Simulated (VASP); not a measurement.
Elastic constants (GPa) of a crystal from VASP with PBEsol GGA, VASP's PBE PAW potentials (set 64):

|  | xx | yy | zz | yz | xz | xy |
|---|---|---|---|---|---|---|
| xx | 61.2 | 34.0 | 34.0 | 0.0 | 0.0 | 0.0 |
| yy | 34.0 | 61.2 | 34.0 | 0.0 | 0.0 | 0.0 |
| zz | 34.0 | 34.0 | 61.2 | 0.0 | 0.0 | 0.0 |
| yz | 0.0 | 0.0 | 0.0 | 26.8 | 0.0 | 0.0 |
| xz | 0.0 | 0.0 | 0.0 | 0.0 | 26.8 | 0.0 |
| xy | 0.0 | 0.0 | 0.0 | 0.0 | 0.0 | 26.8 |

### Question
Work out the Voigt, Reuss and Hill moduli, Young's modulus and Poisson's ratio.

### Answer
All eigenvalues are positive (smallest 26.8 GPa), so the crystal is elastically stable. K_V = (C11+C22+C33+2(C12+C13+C23))/9 = (183.6 + 2×102.0)/9 = 43.1 GPa; G_V = (183.6 − 102.0 + 3×80.4)/15 = 21.5 GPa. From the compliances, K_R = 43.1 GPa and G_R = 19.3 GPa. Hill: K = 43.1 GPa, G = 20.4 GPa, E = 9KG/(3K+G) = 52.9 GPa, ν = (3K−2G)/(2(3K+G)) = 0.295. K/G = 2.11, above Pugh's 1.75; universal anisotropy A^U = 0.57.

### Question
With a density of 5.67 g/cm³, what are the mean sound speeds?

### Answer
v_l = √((K+4G/3)/ρ) = 3.52 km/s and v_t = √(G/ρ) = 1.90 km/s. The crystal is InSb (space group F-43m), cubic.

The structure comes from a measured InSb entry (F-43m) of the Crystallography Open Database, whose conditions weren't checked. It was relaxed first.
